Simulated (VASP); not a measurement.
# MgCdS2 (P3m1) in VASP: further runs

MgCdS2 is run at these levels: PBE; tasks: single point.

Everything below comes from runs of VASP 6.6.1. Logs are shortened: lines on timing, memory, paths and dates and some standing lists are left out, and cuts for length are marked.

### 1 The cell of the first run

Symmetry: P3m1, No. 156, trigonal system. The conventional cell has a = 4.093 Å, b = 4.093 Å, c = 6.626 Å, α = 90.00°, β = 90.00°, γ = 120.00°. Within 3.2 Å of Mg (site symmetry 3m) lie 4 S at 2.45 to 2.47 Å. Within 3.3 Å of Cd (site symmetry 3m) lie 4 S at 2.53 to 2.55 Å. Within 3.2 Å of S (site symmetry 3m) lie 1 Mg at 2.45 Å and 3 Cd at 2.53 Å. S (site symmetry 3m) has 3 Mg at 2.47 Å and 1 Cd at 2.55 Å within 3.3 Å.

### 2 Single point, PBE

The input, INCAR:

```
SYSTEM = MgCdS2
PREC = Accurate ; ENCUT = 600
EDIFF = 1E-6 ; ISMEAR = 0
SIGMA = 0.01 ; LREAL = .FALSE.
LASPH = .TRUE. ; NELM = 120
ALGO = Normal ; ISIF = 2
LWAVE = .FALSE. ; LCHARG = .FALSE.
GGA = PE ; NBANDS = 21
GGA_COMPAT = .FALSE.
```

The input, KPOINTS:

```
Automatic mesh
0
G
  6 6 2
  0 0 0
```

The input, POSCAR:

```
MgCdS2
1.0
    4.0933571926      0.0000000000      0.0000000000
   -2.0466785963      3.5449513155      0.0000000000
    0.0000000000      0.0000000000      6.6261137017
Mg Cd S
1 1 2
Direct
    0.3333333333      0.6666666667     -0.0043161600
    0.6666666667      0.3333333333      0.5018966712
    0.3333333333      0.6666666667      0.3660651243
    0.6666666667      0.3333333333      0.8863543644
```

Potentials or basis: VASP PAW PBE potentials, release 64 (Mg, Cd, S).

The run is started by

```
cat potpaw_PBE.64/Mg/POTCAR potpaw_PBE.64/Cd/POTCAR potpaw_PBE.64/S/POTCAR > POTCAR
mpirun -np 1 vasp_std > vasp.out
```

OUTCAR:

```text
SYSTEM = MgCdS2
   PREC = Accurate
   ENCUT = 600
   EDIFF = 1E-6
   ISMEAR = 0
   LREAL = .FALSE.
   LASPH = .TRUE.
   NELM = 120
   ISIF = 2
   GGA = PE

 ion  position               nearest neighbor table
   1  0.333  0.667  0.996-   3 2.45   4 2.47   4 2.47   4 2.47
   2  0.667  0.333  0.502-   3 2.53   3 2.53   3 2.53   4 2.55
   3  0.333  0.667  0.366-   1 2.45   2 2.53   2 2.53   2 2.53
   4  0.667  0.333  0.886-   1 2.47   1 2.47   1 2.47   2 2.55

  LATTYP: Found a hexagonal cell.
 ALAT       =     4.0933571926
 C/A-ratio  =     1.6187479836

  Lattice vectors:

 A1 = (   4.0933571926,   0.0000000000,   0.0000000000)
 A2 = (  -2.0466785963,   3.5449513155,   0.0000000000)
 A3 = (   0.0000000000,   0.0000000000,   6.6261137017)

Analysis of symmetry for initial positions (statically):
=====================================================================
 Subroutine PRICEL returns:
 Original cell was already a primitive cell.

 Routine SETGRP: Setting up the symmetry group for a
 hexagonal supercell.

 Subroutine GETGRP returns: Found  6 space group operations
 (whereof  6 operations were pure point group operations)
 out of a pool of 24 trial point group operations.

The static configuration has the point symmetry C_3v.

Analysis of symmetry for dynamics (positions and initial velocities):
=====================================================================
 Subroutine PRICEL returns:
 Original cell was already a primitive cell.

 Routine SETGRP: Setting up the symmetry group for a
 hexagonal supercell.

 Subroutine GETGRP returns: Found  6 space group operations
 (whereof  6 operations were pure point group operations)
 out of a pool of 24 trial point group operations.

The dynamic configuration has the point symmetry C_3v.

 Subroutine INISYM returns: Found  6 space group operations
 (whereof  6 operations are pure point group operations),
 and found     1 'primitive' translations

----------------------------------------------------------------------------------------

                                     Primitive cell

  volume of cell :      96.1499

  direct lattice vectors                    reciprocal lattice vectors
     4.093357193  0.000000000  0.000000000     0.244298250  0.141045661  0.000000000
    -2.046678596  3.544951316  0.000000000     0.000000000  0.282091321  0.000000000
     0.000000000  0.000000000  6.626113702     0.000000000  0.000000000  0.150918026

  length of vectors
     4.093357193  4.093357193  6.626113702     0.282091321  0.282091321  0.150918026

  position of ions in fractional coordinates (direct lattice)
     0.333333333  0.666666667  0.995683840
     0.666666667  0.333333333  0.501896671
     0.333333333  0.666666667  0.366065124
     0.666666667  0.333333333  0.886354364

  ion indices of the primitive-cell ions
   primitive index   ion index
                 1           1
                 2           2
                 3           3
                 4           4

----------------------------------------------------------------------------------------

 KPOINTS: Automatic mesh

Automatic generation of k-mesh.
 Grid dimensions read from file:
 generate k-points for:    6    6    2

 Generating k-lattice:

  Cartesian coordinates                     Fractional coordinates (reciprocal lattice)
     0.040716375  0.023507610  0.000000000     0.166666667  0.000000000  0.000000000
     0.000000000  0.047015220  0.000000000     0.000000000  0.166666667  0.000000000
     0.000000000  0.000000000  0.075459013     0.000000000  0.000000000  0.500000000

  Length of vectors
     0.047015220  0.047015220  0.075459013

  Shift w.r.t. Gamma in fractional coordinates (k-lattice)
     0.000000000  0.000000000  0.000000000

 Subroutine IBZKPT returns following result:
 ===========================================

 Found     14 irreducible k-points:

 Following reciprocal coordinates:
            Coordinates               Weight
  0.000000  0.000000  0.000000      1.000000
  0.166667  0.000000  0.000000      6.000000
  0.333333  0.000000  0.000000      6.000000
  0.500000  0.000000  0.000000      3.000000
  0.166667  0.166667  0.000000      6.000000
  0.333333  0.166667  0.000000     12.000000
  0.333333  0.333333  0.000000      2.000000
  0.000000  0.000000  0.500000      1.000000
  0.166667  0.000000  0.500000      6.000000
  0.333333  0.000000  0.500000      6.000000
  0.500000  0.000000  0.500000      3.000000
  0.166667  0.166667  0.500000      6.000000
  0.333333  0.166667  0.500000     12.000000
  0.333333  0.333333  0.500000      2.000000
   k-points           NKPTS =     14   k-points in BZ     NKDIM =     14   number of bands    NBANDS=     21
   number of dos      NEDOS =    301   number of ions     NIONS =      4
   total plane-waves  NPLWV =  69984
   dimension x,y,z NGX =    36 NGY =   36 NGZ =   54
   dimension x,y,z NGXF=    72 NGYF=   72 NGZF=  108
   ions per type =               1   1   2
   NGX,Y,Z   is equivalent  to a cutoff of  14.62, 14.62, 13.55 a.u.
   NGXF,Y,Z  is equivalent  to a cutoff of  29.24, 29.24, 27.10 a.u.
 SYSTEM =  MgCdS2
   PREC   = accura    normal or accurate (medium, high low for compatibility)
   ISTART =      0    job   : 0-new  1-cont  2-samecut
   ICHARG =      2    charge: 1-file 2-atom 10-const
   ISPIN  =      1    spin polarized calculation?
   LNONCOLLINEAR =      F non collinear calculations
   LSORBIT =      F    spin-orbit coupling
   LASPH  =      T    aspherical Exc in radial PAW
   ENCUT  =  600.0 eV  44.10 Ry    6.64 a.u.   8.18  8.18 13.23*2*pi/ulx,y,z
   NELM   =    120;   NELMIN=  2; NELMDL= -5     # of ELM steps
   EDIFF  = 0.1E-05   stopping-criterion for ELM
   LREAL  =      F    real-space projection
   EDIFFG = 0.1E-04   stopping-criterion for IOM
   NSW    =      0    number of steps for IOM
   IBRION =     -1    ionic relax: 0-MD 1-quasi-New 2-CG
   NFREE  =      0    steps in history (QN), initial steepest desc. (CG)
   ISIF   =      2    stress and relaxation
   ISYM   =      2    0-nonsym 1-usesym 2-fastsym
   POTIM  = 0.5000    time-step for ionic-motion
   TEBEG  =    0.0;   TEEND  =   0.0 temperature during run
   PSTRESS=    0.0 pullay stress
   NELECT =      26.0000    total number of electrons
   NUPDOWN=      -1.0000    fix difference up-down
   EMIN   =  10.00;   EMAX   =-10.00  energy-range for DOS
   EFERMI =   0.00;   METHOD = LEGACY
   ISMEAR =     0;   SIGMA  =   0.01  broadening in eV -4-tet -1-fermi 0-gaus
   EFERMI_NEDOS =   21; number of points for ismear=-14 and -15
   IALGO  =     38    algorithm
   IMIX   =      4    mixing-type and parameters
     AMIX     =   0.40;   BMIX     =  1.00
     AMIX_MAG =   1.60;   BMIX_MAG =  1.00
  volume/ion in A,a.u.               =      24.04       162.21
  Fermi-wavevector in a.u.,A,eV,Ry     =   1.058643  2.000546 15.248400  1.120726
  Thomas-Fermi vector in A             =   2.193960
   LORBIT       =      0    0 simple, 1 ext, 2 COOP (PROOUT), +10 PAW based schemes
   GGA     = PE    functional components
   LHFCALC =     F    Hartree Fock is set to
   AEXX    =    0.0000 exact exchange contribution
   IVDW    =     0    specifies the selected vdW correction
   LEPSILON=     F    determine dielectric tensor
   LRPA    =     F    only Hartree local field effects (RPA)
 non-spin polarized calculation
 Gauss-broadening in eV      SIGMA  =   0.01
  energy-cutoff  :      600.00
  volume of cell :       96.15
 maximum number of plane-waves:      3244
 NGX is ok and might be reduce to    36
   NGX = 17   NGY = 17   NGZ = 27

 number of electron      25.9999998 magnetization

 Free energy of the ion-electron system (eV)
  ---------------------------------------------------
  ext. energy  EPLUGINS =         0.00000000
  ---------------------------------------------------
  free energy    TOTEN  =       -14.60039181 eV

  energy without entropy =      -14.60039181  energy(sigma->0) =      -14.60039181

 E-fermi :   1.3973     XC(G=0):  -8.7291

 val. band max:        1.2965311849   @ k =   0.0000   0.0000   0.0000
 cond. band min:       3.2823088510   @ k =   0.0000   0.0000   0.0000
 fundamental gap:      1.9857776661
 Fermi energy:         1.3972842973

 k-point     1 :       0.0000    0.0000    0.0000
  band No.  band energies     occupation
      1     -10.6850      2.00000
      2     -10.1093      2.00000
      3      -6.0976      2.00000
      4      -6.0976      2.00000
      5      -5.7455      2.00000
      6      -5.7082      2.00000
[... 13 lines left out ...]
     20       9.1201      0.00000
     21       9.6901      0.00000

 k-point     2 :       0.1667    0.0000    0.0000
  band No.  band energies     occupation
      1     -10.5783      2.00000
      2     -10.0579      2.00000
      3      -6.0511      2.00000
      4      -6.0403      2.00000
      5      -5.7681      2.00000
      6      -5.7047      2.00000
[... 13 lines left out ...]
     20       9.2370      0.00000
     21       9.5681      0.00000

 k-point     3 :       0.3333    0.0000    0.0000
  band No.  band energies     occupation
      1     -10.3455      2.00000
      2      -9.9614      2.00000
      3      -5.9697      2.00000
      4      -5.9161      2.00000
      5      -5.7577      2.00000
      6      -5.6794      2.00000
[... 13 lines left out ...]
     20       9.8376      0.00000
     21      10.6187      0.00000
[... 217 lines left out ...]
 k-point    13 :       0.3333    0.1667    0.5000
  band No.  band energies     occupation
      1     -10.1869      2.00000
      2      -9.9324      2.00000
      3      -5.9643      2.00000
      4      -5.8654      2.00000
      5      -5.7633      2.00000
      6      -5.6855      2.00000
[... 13 lines left out ...]
     20       9.8442      0.00000
     21      10.3101      0.00000

 k-point    14 :       0.3333    0.3333    0.5000
  band No.  band energies     occupation
      1     -10.1492      2.00000
      2      -9.8817      2.00000
      3      -5.9670      2.00000
      4      -5.7792      2.00000
      5      -5.7759      2.00000
      6      -5.7267      2.00000
[... 13 lines left out ...]
     20       9.8153      0.00000
     21      11.1210      0.00000

------------------------ aborting loop because EDIFF is reached ----------------------------------------

  FORCE on cell =-STRESS in cart. coord.  units (eV):
  Direction    XX          YY          ZZ          XY          YZ          ZX
  --------------------------------------------------------------------------------------
  -------------------------------------------------------------------------------------
  Total        0.7917394      0.7917394      0.8039847      0.0000000      0.0000000      0.0000000
  in kB       13.1930140     13.1930140     13.3970615      0.0000000      0.0000000      0.0000000
  external PRESSURE =      13.2610298 kB  Pullay stress =       0.0000000 kB

 VOLUME and BASIS-vectors are now :
 -----------------------------------------------------------------------------
  energy-cutoff  :      600.00
  volume of cell :       96.15
      direct lattice vectors                 reciprocal lattice vectors
     4.093357193  0.000000000  0.000000000     0.244298250  0.141045661  0.000000000
    -2.046678596  3.544951316  0.000000000     0.000000000  0.282091321  0.000000000
     0.000000000  0.000000000  6.626113702     0.000000000  0.000000000  0.150918026

 POSITION                                       TOTAL-FORCE (eV/Angst)
 -----------------------------------------------------------------------------------
     -0.00000      2.36330      6.59751         0.000000     -0.000000     -0.016189
      2.04668      1.18165      3.32562        -0.000000      0.000000      0.024901
     -0.00000      2.36330      2.42559         0.000000      0.000000     -0.062737
      2.04668      1.18165      5.87308         0.000000     -0.000000      0.054025
 -----------------------------------------------------------------------------------
    total drift:                               -0.000000      0.000000      0.000084

  FREE ENERGIE OF THE ION-ELECTRON SYSTEM (eV)
  ---------------------------------------------------
  free  energy   TOTEN  =       -14.6003918058 eV

  energy  without entropy=      -14.6003918058  energy(sigma->0) =      -14.60039181
```

Run time: 30 s. Hardware: 1 thread of Intel Xeon (Emerald Rapids), shared host; peak memory 0.26 GiB.

What came out:

```
Free energy            : -14.6004 eV
Pressure               : 1.3 GPa
Largest force          : 0.063 eV/Å
Band gap on the k mesh : 1.99 eV
```

Forces in eV/Å, atoms in the order of the input:
```
Mg   0.000  0.000 -0.016
Cd   0.000  0.000  0.025
S    0.000  0.000 -0.063
S    0.000  0.000  0.054
```

Levels at points of the mesh, in eV from the valence-band top:
```
           k point  band 10  band 11  band 12  band 13  band 14  band 15  band 16  band 17
(0.00, 0.00, 0.00)    -1.00    -0.21     0.00     0.00     1.99     3.79     6.87     6.87
(0.50, 0.00, 0.00)    -2.41    -1.69    -1.29    -0.68     4.03     4.51     5.17     7.06
(0.00, 0.00, 0.50)    -0.90    -0.90    -0.11    -0.11     3.31     4.10     6.23     6.93
(0.50, 0.00, 0.50)    -1.41    -1.40    -1.04    -1.00     3.59     4.25     5.24     6.12
```

Caveat: the k points lie up to 0.47 Å⁻¹ apart.

### 3 Single point, PBE

The input, INCAR:

```
ALGO     = Normal         # electronic algorithm
EDIFF    = 1E-6           # SCF threshold, eV
ENCUT    = 600            # plane-wave cutoff, eV
GGA      = PE             # functional
GGA_COMPAT= F            
ISIF     = 2              # what is computed and relaxed
ISMEAR   = 0              # smearing method
LASPH    = T              # aspherical terms in the spheres
LCHARG   = T              # write CHGCAR
LELF     = T              # ELF
LREAL    = F              # projectors in reciprocal space
LVHAR    = T            
LWAVE    = F              # write WAVECAR
NBANDS   = 21             # bands
NELM     = 120            # most SCF steps
PREC     = Accurate       # precision mode
SIGMA    = 0.01           # smearing width, eV
```

The input, KPOINTS:

```
k-points
0
Gamma
  6 6 2
```

POSCAR is that of step 2.

Potentials or basis: VASP PAW PBE potentials, release 64 (Mg, Cd, S).

The run is started by

```
cat potpaw_PBE.64/Mg/POTCAR potpaw_PBE.64/Cd/POTCAR potpaw_PBE.64/S/POTCAR > POTCAR
mpirun -np 1 vasp_std > vasp.out
```

Wall time 61 s (1 thread of Intel Xeon 8481C, shared host); peak memory 0.26 GiB.

The run converged. Its results:

| Item | Value |
| --- | --- |
| Free energy | -14.6004 eV |
| Pressure | 1.3 GPa |
| Largest force | 0.063 eV/Å |
| Band gap on the k mesh | 1.99 eV |

Forces on the atoms (eV/Å):
```
Mg   0.000  0.000 -0.016
Cd   0.000  0.000  0.025
S    0.000  0.000 -0.063
S    0.000  0.000  0.054
```

Levels at points of the mesh, in eV from the valence-band top:
| k point | band 9 | band 10 | band 11 | band 12 | band 13 | band 14 | band 15 | band 16 | band 17 | band 18 |
| --- | --- | --- | --- | --- | --- | --- | --- | --- | --- | --- |
| (0.00, 0.00, 0.00) | -1.00 | -1.00 | -0.21 | 0.00 | 0.00 | 1.99 | 3.79 | 6.87 | 6.87 | 7.14 |
| (0.50, 0.00, 0.00) | -2.97 | -2.41 | -1.69 | -1.29 | -0.68 | 4.03 | 4.51 | 5.17 | 7.06 | 7.22 |
| (0.00, 0.00, 0.50) | -1.84 | -0.90 | -0.90 | -0.11 | -0.11 | 3.31 | 4.10 | 6.23 | 6.93 | 6.93 |
| (0.50, 0.00, 0.50) | -3.42 | -1.41 | -1.40 | -1.04 | -1.00 | 3.59 | 4.25 | 5.24 | 6.12 | 8.22 |

Caveat: the k points lie up to 0.47 Å⁻¹ apart.
